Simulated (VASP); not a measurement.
Output of a VASP run:

File OSZICAR:
```
       N       E                     dE             d eps       ncg     rms          rms(c)
DAV:   1     0.261632385939E+02    0.26163E+02   -0.34500E+03   480   0.785E+02
DAV:   2    -0.339710775046E+01   -0.29560E+02   -0.27534E+02   600   0.100E+02
DAV:   3    -0.430200597068E+01   -0.90490E+00   -0.90490E+00   592   0.242E+01
DAV:   4    -0.430505919796E+01   -0.30532E-02   -0.30532E-02   664   0.161E+00
DAV:   5    -0.430506548008E+01   -0.62821E-05   -0.62821E-05   640   0.539E-02    0.302E+00
DAV:   6    -0.392058142374E+01    0.38448E+00   -0.10151E+00   520   0.504E+00    0.173E+00
DAV:   7    -0.389190901515E+01    0.28672E-01   -0.33158E-01   616   0.338E+00    0.973E-01
DAV:   8    -0.390122040463E+01   -0.93114E-02   -0.24570E-02   504   0.180E+00    0.277E-01
DAV:   9    -0.390110639357E+01    0.11401E-03   -0.19915E-04   672   0.112E-01    0.160E-01
DAV:  10    -0.390128532486E+01   -0.17893E-03   -0.65591E-04   480   0.265E-01    0.546E-02
DAV:  11    -0.390127008668E+01    0.15238E-04   -0.70521E-05   520   0.466E-02    0.187E-02
DAV:  12    -0.390127158521E+01   -0.14985E-05   -0.82704E-06   576   0.221E-02    0.206E-03
DAV:  13    -0.390127175063E+01   -0.16542E-06   -0.21163E-07   272   0.656E-03
   1 F= -.39012718E+01 E0= -.39012718E+01  d E =-.390127E+01
       N       E                     dE             d eps       ncg     rms          rms(c)
DAV:   1    -0.416716337170E+01   -0.26589E+00   -0.45004E+00   496   0.124E+01    0.224E+00
DAV:   2    -0.397395163504E+01    0.19321E+00   -0.54330E-01   464   0.391E+00    0.785E-01
DAV:   3    -0.395061615197E+01    0.23335E-01   -0.13778E-01   512   0.192E+00    0.324E-01
DAV:   4    -0.394964979175E+01    0.96636E-03   -0.20877E-03   464   0.349E-01    0.174E-01
DAV:   5    -0.394946537839E+01    0.18441E-03   -0.42883E-04   528   0.211E-01    0.566E-02
DAV:   6    -0.394946284153E+01    0.25369E-05   -0.42219E-06   592   0.215E-02    0.292E-02
DAV:   7    -0.394946321082E+01   -0.36930E-06   -0.12626E-05   464   0.229E-02    0.575E-03
DAV:   8    -0.394946255101E+01    0.65981E-06   -0.49288E-07   240   0.584E-03
   2 F= -.39494626E+01 E0= -.39494626E+01  d E =-.481908E-01
       N       E                     dE             d eps       ncg     rms          rms(c)
DAV:   1    -0.395534494841E+01   -0.58817E-02   -0.97489E-02   504   0.190E+00    0.349E-01
DAV:   2    -0.395122177884E+01    0.41232E-02   -0.11462E-02   472   0.557E-01    0.114E-01
DAV:   3    -0.395073765847E+01    0.48412E-03   -0.28480E-03   536   0.279E-01    0.609E-02
DAV:   4    -0.395071764554E+01    0.20013E-04   -0.49007E-05   472   0.548E-02    0.279E-02
DAV:   5    -0.395071460920E+01    0.30363E-05   -0.10696E-05   520   0.300E-02    0.747E-03
DAV:   6    -0.395071434298E+01    0.26622E-06   -0.13729E-07   240   0.398E-03
   3 F= -.39507143E+01 E0= -.39507143E+01  d E =-.494426E-01
```

**OUTCAR**
```
------------------------ aborting loop because EDIFF is reached ----------------------------------------
  FORCE on cell =-STRESS in cart. coord.  units (eV):
  Direction    XX          YY          ZZ          XY          YZ          ZX
  --------------------------------------------------------------------------------------
  Total        0.0064793      0.0064793      0.0064793     -0.0000000      0.0000000      0.0000000
  in kB        0.2357901      0.2357901      0.2357901     -0.0000000      0.0000000      0.0000000
  external PRESSURE =       0.2357901 kB  Pullay stress =       0.0000000 kB
  volume of cell :       44.03
      direct lattice vectors                 reciprocal lattice vectors
     0.000000000  2.802597833  2.802597833    -0.178405904  0.178405904  0.178405904
     2.802597833 -0.000000000  2.802597833     0.178405904 -0.178405904  0.178405904
     2.802597833  2.802597833  0.000000000     0.178405904  0.178405904 -0.178405904
 POSITION                                       TOTAL-FORCE (eV/Angst)
 -----------------------------------------------------------------------------------
      0.00000     -0.00000      0.00000         0.000000     -0.000000     -0.000000
      2.80260      2.80260      2.80260        -0.000000      0.000000      0.000000
 -----------------------------------------------------------------------------------
    total drift:                               -0.000000     -0.000000      0.000000
  FREE ENERGIE OF THE ION-ELECTRON SYSTEM (eV)
  ---------------------------------------------------
  free  energy   TOTEN  =        -3.9507143430 eV

  energy  without entropy=       -3.9507143430  energy(sigma->0) =       -3.95071434

 reached required accuracy - stopping structural energy minimisation
```
(Selected blocks of OUTCAR.)

### POSCAR
```
MgSe
1
    0.0000000000     2.7300000000     2.7300000000
    2.7300000000     0.0000000000     2.7300000000
    2.7300000000     2.7300000000     0.0000000000
Mg Se
1 1
Direct
  0.0000000000   0.0000000000   0.0000000000
  0.5000000000   0.5000000000   0.5000000000
```

Write an INCAR and KPOINTS that could have produced this output.

Several could match; the one computed here: the input of the run itself, vdW-DF2, plane waves, VASP's PBE PAW potentials (set 64).

File KPOINTS:
```
Regular mesh
0
Gamma
 8 8 8
```

### INCAR
```
NELM = 100
SYSTEM = MgSe
LCHARG = .FALSE.
ISIF = 3
PREC = Accurate
LWAVE = .FALSE.
GGA = ML
ALGO = Normal   ! blocked Davidson
EDIFFG = -0.01
LASPH = .TRUE.
EDIFF = 1E-6   ! SCF stop (eV)
LREAL = .FALSE.   ! projection in real space or not
NSW = 60   ! most ionic steps
ISMEAR = 0
AGGAC = 0.0
LUSE_VDW = .TRUE.
ENCUT = 520
SIGMA = 0.05   ! width (eV)
IBRION = 2
LMAXMIX = 4   ! l cut-off of mixed one-centre charges
ZAB_VDW = -1.8867
```

POTCAR, in this order: Mg Se (PBE.64 set). Program: vasp_std.

Energy and stress use the plane-wave basis of the starting cell.

The compound is MgSe in the rock salt structure. This run relaxes it. Symmetry was kept, so distortions that lower it aren't found.
